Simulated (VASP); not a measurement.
Level of theory: PBE GGA, VASP's PBE PAW potentials (set 64) (plane waves; VASP 6.6.1).

The input files of a VASP run:

**POSCAR**
```
C32Si33
1
    8.7583314355     0.0000000000     0.0000000000
    0.0000000000     8.7583314355    -0.0000000000
   -0.0000000000    -0.0000000000     8.7583314355
Si C
33 32
Direct
  0.5000000000   0.0000000000   0.0000000000
  0.7500000000   0.2500000000   0.0000000000
  0.7500000000   0.0000000000   0.2500000000
  0.0000000000   0.0000000000   0.0000000000
  0.2500000000   0.2500000000   0.0000000000
  0.5000000000   0.5000000000   0.0000000000
  0.7500000000   0.7500000000   0.0000000000
  0.2500000000   0.0000000000   0.2500000000
  0.4972140000   0.2450620000   0.2548990000
  0.7500000000   0.5000000000   0.2500000000
  0.5000000000   0.0000000000   0.5000000000
  0.7500000000   0.2500000000   0.5000000000
  0.7500000000   0.0000000000   0.7500000000
  0.0000000000   0.5000000000   0.0000000000
  0.2500000000   0.7500000000   0.0000000000
  0.0000000000   0.2500000000   0.2500000000
  0.2464360000   0.5025720000   0.2513470000
  0.5000000000   0.7500000000   0.2500000000
  0.0000000000   0.0000000000   0.5000000000
  0.2545540000   0.2490840000   0.5005970000
  0.4993910000   0.4968400000   0.5044230000
  0.7500000000   0.7500000000   0.5000000000
  0.2500000000   0.0000000000   0.7500000000
  0.5000000000   0.2500000000   0.7500000000
  0.7500000000   0.5000000000   0.7500000000
  0.0000000000   0.7500000000   0.2500000000
  0.0000000000   0.5000000000   0.5000000000
  0.2500000000   0.7500000000   0.5000000000
  0.0000000000   0.2500000000   0.7500000000
  0.2500000000   0.5000000000   0.7500000000
  0.5000000000   0.7500000000   0.7500000000
  0.0000000000   0.7500000000   0.7500000000
  0.3764040000   0.3781790000   0.3755010000
  0.6250000000   0.1250000000   0.1250000000
  0.8750000000   0.3750000000   0.1250000000
  0.8750000000   0.1250000000   0.3750000000
  0.1250000000   0.1250000000   0.1250000000
  0.3737120000   0.3731130000   0.1251520000
  0.6250000000   0.6250000000   0.1250000000
  0.8750000000   0.8750000000   0.1250000000
  0.3701360000   0.1196330000   0.3710140000
  0.6255350000   0.3803590000   0.3795560000
  0.8750000000   0.6250000000   0.3750000000
  0.6250000000   0.1250000000   0.6250000000
  0.8750000000   0.3750000000   0.6250000000
  0.8750000000   0.1250000000   0.8750000000
  0.1250000000   0.6250000000   0.1250000000
  0.3750000000   0.8750000000   0.1250000000
  0.1263490000   0.3723100000   0.3770040000
  0.3762130000   0.6271890000   0.3754630000
  0.6250000000   0.8750000000   0.3750000000
  0.1250000000   0.1250000000   0.6250000000
  0.3763920000   0.3803710000   0.6268990000
  0.6250000000   0.6250000000   0.6250000000
  0.8750000000   0.8750000000   0.6250000000
  0.3750000000   0.1250000000   0.8750000000
  0.6250000000   0.3750000000   0.8750000000
  0.8750000000   0.6250000000   0.8750000000
  0.1250000000   0.8750000000   0.3750000000
  0.1250000000   0.6250000000   0.6250000000
  0.3750000000   0.8750000000   0.6250000000
  0.1250000000   0.3750000000   0.8750000000
  0.3750000000   0.6250000000   0.8750000000
  0.6250000000   0.8750000000   0.8750000000
  0.1250000000   0.8750000000   0.8750000000
```

### INCAR
```
SYSTEM = C32Si33
PREC = Normal
ENCUT = 400
EDIFF = 1E-5
NELM = 100
ALGO = Fast
LREAL = Auto
LASPH = .TRUE.
ISMEAR = 0
SIGMA = 0.05
GGA = PE
LWAVE = .FALSE.
LCHARG = .FALSE.
NELMIN = 4
ISYM = 0
NELECT = 258.0
IBRION = 2
ISIF = 2
NSW = 60
EDIFFG = -0.03
```

File KPOINTS:
```
Regular mesh
0
G
  1 1 1
0 0 0
```

POTCAR, in this order: Si C (PBE.64 set). Program: vasp_gam.

The cell is charged, with a uniform compensating background. The supercell is sampled at Γ alone, which is coarse: total energies, pressure and levels can be off, energies of defects by several tenths of an eV.

**Question.** What does the run give for the energy per atom (σ→0)?

**Answer.** 
| Quantity | Value |
|---|---|
| energy per atom (σ→0) | -7.603 eV/atom |

### OSZICAR
```
...
RMM:   4    -0.494184982632E+03   -0.43587E-07   -0.10032E-06   134   0.232E-03
  18 F= -.49418498E+03 E0= -.49418498E+03  d E =-.532067E-03
       N       E                     dE             d eps       ncg     rms          rms(c)
DAV:   1    -0.494185244484E+03   -0.26190E-03   -0.24938E-02   324   0.420E-01    0.446E-02
RMM:   2    -0.494185268444E+03   -0.23960E-04   -0.49962E-04   324   0.553E-02    0.202E-02
RMM:   3    -0.494185270155E+03   -0.17108E-05   -0.95128E-05   322   0.222E-02    0.106E-02
RMM:   4    -0.494185270841E+03   -0.68608E-06   -0.17753E-05   201   0.951E-03
  19 F= -.49418527E+03 E0= -.49418527E+03  d E =-.288209E-03
```

The cell is a supercell with a defect, built from SiC (zinc blende): Si_i, charge +2. The run is not spin-polarised, so no state with unpaired spins was tried.
